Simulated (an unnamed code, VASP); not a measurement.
# H15C19 (amorphous poly(p-phenylene) at 300 K): VASP beside the unnamed code, part 2 of 2

Aim: how closely do two programs agree when they are given the same cell, functional and k mesh? Of the first pair: The structure shown is the start of the unnamed-code relaxation below; VASP solves that cell, so the two are compared at the walk's first step.

VASP 6.6.1 and the unnamed code.

So far. Step 3 (VASP: single point, PBE with D3(BJ), start cell, pair 1): The run ends at a pressure of -1.51 GPa, with forces up to 0.34 eV/Å.

## 4. Comparison

Known differences besides the potentials themselves: fixed occupations in the unnamed code, narrow Gaussian smearing in VASP; the cutoff is 420 eV in the unnamed code and 520 eV in VASP (PREC = Accurate, projectors in real space). Total energies have different zeros and are not compared.

Forces on 10 of the 136 atoms, those with the largest forces and the largest differences (eV/Å; atoms numbered as in POSCAR):

```
atom         unnamed x, y, z            VASP x, y, z
 C12   0.141, -0.131, -0.050   0.116, -0.119, -0.080
 C24   0.290, -0.116, -0.103   0.270, -0.126, -0.119
 C57   0.031, -0.079, -0.040  -0.001, -0.071, -0.067
 C63   -0.326, 0.018, -0.023   -0.316, 0.042, -0.014
 C66   -0.024, 0.056, -0.002    0.013, 0.047, -0.016
H114     0.350, 0.043, 0.001     0.332, 0.039, 0.000
H116  -0.348, -0.037, -0.006  -0.332, -0.034, -0.005
H122    0.358, -0.010, 0.034    0.341, -0.010, 0.032
H124   -0.358, 0.013, -0.044   -0.341, 0.012, -0.042
H127    -0.311, 0.016, 0.102    -0.294, 0.016, 0.097
```

The forces differ by 14 meV/Å r.m.s., which is 13.2 % of the r.m.s. force of 0.105 eV/Å (both taken over all components).

## 5. The unnamed code: relaxation, PBE with D3(BJ)

This run makes the geometry at which the two programs are then compared.

The structure compared here is the end of the unnamed-code relaxation.

This is the run of step 2 again, met here at its other cell.

## 6. VASP: single point, PBE with D3(BJ), relaxed atoms in a fixed cell, pair 2

The same cell, functional and mesh now go to VASP, with its own data sets.

Contents of INCAR:

```
SYSTEM = H15C19
PREC = Accurate
ENCUT = 600
EDIFF = 1E-06
NELM = 120
ISMEAR = 0
SIGMA = 0.01
LREAL = Auto
ALGO = Normal
GGA = PE
IVDW = 12
NBANDS = 277
LORBIT = 11
LWAVE = .FALSE.
LCHARG = .FALSE.
ISIF = 2
LASPH = .TRUE.
GGA_COMPAT = .FALSE.
EFERMI = MIDGAP
```

Contents of POSCAR:

```
H15C19
1.0
   11.6864600000     -0.1214800000     -0.1087700000
   -0.1226900000     10.4337100000     -0.0823500000
   -0.1098600000     -0.0823500000     11.1851000000
C H
76 60
Direct
    0.4182700000      0.7901700000      0.8244500000
    0.3404100000      0.8996600000      0.8491400000
    0.2834000000      0.9095500000      0.9579500000
    0.2097300000      0.0095400000      0.9808800000
    0.1899700000      0.1048700000      0.8956800000
    0.2479200000      0.0952300000      0.7871600000
    0.3213300000      0.9948300000      0.7645100000
    0.1045200000      0.2044300000      0.9166100000
    0.0772400000      0.2449900000      0.0329300000
    0.9840700000      0.3220400000      0.0533500000
    0.9119500000      0.3608400000      0.9588900000
    0.9471300000      0.3324100000      0.8422400000
    0.0412100000      0.2564300000      0.8216000000
    0.7985600000      0.4146000000      0.9823500000
    0.7328100000      0.4771100000      0.8952200000
    0.6205600000      0.5119600000      0.9169900000
    0.5703800000      0.4901600000      0.0283600000
    0.6373600000      0.4324800000      0.1168700000
    0.7475000000      0.3933900000      0.0932200000
    0.4518100000      0.5265700000      0.0545600000
    0.4292900000      0.6011900000      0.1564700000
    0.3190500000      0.6410500000      0.1795400000
    0.2256900000      0.6063200000      0.1036900000
    0.2478600000      0.5255200000      0.0052200000
    0.3585800000      0.4876500000      0.9805500000
    0.1113600000      0.6607700000      0.1223500000
    0.0313600000      0.6674800000      0.0272700000
    0.9281200000      0.7290700000      0.0405300000
    0.9010400000      0.7911400000      0.1482700000
    0.9787800000      0.7809300000      0.2450200000
[... 100 atom lines left out ...]
    0.9094800000      0.2869700000      0.3397300000
    0.7380000000      0.2094800000      0.6674600000
    0.6225500000      0.4025300000      0.6409000000
    0.8594300000      0.0309000000      0.4767500000
    0.9106600000      0.0912600000      0.6162300000
    0.9864800000      0.1271800000      0.4835400000
```

Contents of KPOINTS:

```
Automatic mesh
0
Gamma
1 1 1
0 0 0
```

Potentials, in the order of the species: C and H (PBE family, release 64).

Run with:

```sh
$ export OMP_NUM_THREADS=3
$ mpirun -np 1 vasp_gam
```

Numbers of over 12 decimals in the logs are rounded to 6 here.

Log:

```text
[... set-up lines as in an earlier step ...]
 entering main loop
       N       E                     dE             d eps       ncg     rms          rms(c)
DAV:   1     0.263237894071E+04    0.26324E+04   -0.20304E+05   562   0.137E+03
DAV:   2    -0.661735082459E+03   -0.32941E+04   -0.30996E+04   703   0.294E+02
DAV:   3    -0.979095433156E+03   -0.31736E+03   -0.31366E+03   692   0.919E+01
DAV:   4    -0.987652661375E+03   -0.85572E+01   -0.85268E+01   692   0.171E+01
[...]
DAV:  15    -0.906317377040E+03    0.77883E-05   -0.50632E-05   652   0.178E-02    0.976E-03
DAV:  16    -0.906317374683E+03    0.23568E-05   -0.15627E-05   668   0.116E-02    0.533E-03
DAV:  17    -0.906317375153E+03   -0.46981E-06   -0.56821E-06   732   0.803E-03
   1 F= -.91666199E+03 E0= -.91666199E+03  d E =0.000000E+00
```

From OUTCAR (step 6):

```text
  FREE ENERGIE OF THE ION-ELECTRON SYSTEM (eV)
  ---------------------------------------------------
  free  energy   TOTEN  =      -916.6619907866 eV

  energy  without entropy=     -916.6619907866  energy(sigma->0) =     -916.66199079
```

The run ends at a pressure of -0.13 GPa, with forces up to 0.054 eV/Å.

## 7. Differences

What differs besides the data sets and the points named for the pairs above, as far as they apply: the cutoff is 420 eV in the unnamed code and 600 eV in VASP (PREC = Accurate, projectors in real space). Total energies have different zeros and are not compared.

Compared:

```
              quantity  unnamed  VASP  difference
        pressure (GPa)   -0.10  -0.13       +0.03
gap on the k mesh (eV)   2.693  2.692      +0.001
```

The largest component of a force difference here is 35 meV/Å. A gap on the mesh is an upper bound, since the band edges may lie between its points.

## 8. Results

| Item | Value |
| --- | --- |
| r.m.s. force difference (single point, PBE with D3(BJ), start cell, pair 1) | 14 meV/Å |
| r.m.s. force difference (single point, PBE with D3(BJ), relaxed atoms in a fixed cell, pair 2) | 14 meV/Å |

What this shows: The r.m.s. force difference is 14 meV/Å (single point, PBE with D3(BJ), start cell, pair 1), beyond the 12 meV/Å picked in this series as the mark of a large difference. What causes the difference of the single point, PBE with D3(BJ), start cell, pair 1 pair stays open here. What causes the difference of the single point, PBE with D3(BJ), relaxed atoms in a fixed cell, pair 2 pair stays open here. Such differences can come from data sets, numerical settings and the points named under the comparisons, not from the functional's error against experiment.

[Lines on the potential files, build, host, timing and source positions are cut from VASP's logs without a mark.]

[Logs are printed without paths, hosts, clocks, repeated set-up lines and the standing remarks that a program may print on its own settings, such as how far it seeks lower states.]

[Hosts, paths, dates, database ids (printed as entryN), source tags and the programs' standing remarks are cut or masked in the printed files.]

[VASP runs that did not converge can be left out without a line of their own.]
